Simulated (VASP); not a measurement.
The input files of a VASP run:

INCAR:
```
SYSTEM = HfS2
PREC = Accurate
ENCUT = 400
EDIFF = 1E-6
NELM = 100
ALGO = Normal
LREAL = .FALSE.
LASPH = .TRUE.
ISMEAR = 2
SIGMA = 0.5
GGA = PE
LMAXMIX = 6
LWAVE = .FALSE.
LCHARG = .FALSE.
ISIF = 2
```

POSCAR:
```
HfS2
1
    1.8513000000    -3.2065450000     0.0000000000
    1.8513000000     3.2065450000     0.0000000000
    0.0000000000     0.0000000000     5.9670000000
Hf S
1 2
Direct
  0.0000000000   0.0000000000   0.0000000000
  0.3333330000   0.6666670000   0.2500000000
  0.6666670000   0.3333330000   0.7500000000
```

File KPOINTS:
```
Automatic mesh
0
Gamma
5 5 3
0 0 0
```

POTCAR, in this order: Hf_pv S (PBE.64 set). Program: vasp_std.

Q: One choice in this input is risky. Which, and does it do harm here?

A: The risk: Methfessel-Paxton smearing was used on a material with a gap. Here it does no harm: the run (PBE GGA, plane waves, VASP's PBE PAW potentials (set 64)) converges to the same energy and pressure as with the safe setting.
File OSZICAR:
```
       N       E                     dE             d eps       ncg     rms          rms(c)
DAV:   1     0.801482969144E+02    0.80148E+02   -0.97044E+03   360   0.105E+03
DAV:   2    -0.202089581209E+02   -0.10036E+03   -0.98596E+02   472   0.233E+02
DAV:   3    -0.247745424887E+02   -0.45656E+01   -0.45570E+01   493   0.472E+01
DAV:   4    -0.248291086606E+02   -0.54566E-01   -0.54547E-01   487   0.602E+00
DAV:   5    -0.248303916538E+02   -0.12830E-02   -0.12829E-02   486   0.815E-01    0.430E+01
DAV:   6    -0.228938710816E+02    0.19365E+01   -0.69607E+00   416   0.125E+01    0.342E+01
DAV:   7    -0.228153913993E+02    0.78480E-01   -0.13519E+00   486   0.745E+00    0.656E+00
DAV:   8    -0.227975996516E+02    0.17792E-01   -0.12763E-01   458   0.230E+00    0.136E+00
DAV:   9    -0.227927965263E+02    0.48031E-02   -0.25324E-02   493   0.100E+00    0.514E-01
DAV:  10    -0.227929321378E+02   -0.13561E-03   -0.31195E-03   507   0.335E-01    0.217E-01
DAV:  11    -0.227929835259E+02   -0.51388E-04   -0.19438E-04   517   0.944E-02    0.232E-01
DAV:  12    -0.227929751925E+02    0.83334E-05   -0.64914E-05   501   0.416E-02    0.161E-02
DAV:  13    -0.227929781497E+02   -0.29572E-05   -0.10297E-05   482   0.187E-02    0.140E-02
DAV:  14    -0.227929781068E+02    0.42902E-07   -0.10531E-06   376   0.706E-03
   1 F= -.22792978E+02 E0= -.22792111E+02  d E =-.347010E-02
```

The compound is HfS2 in the 1T layered structure. The cell was not relaxed at this level.
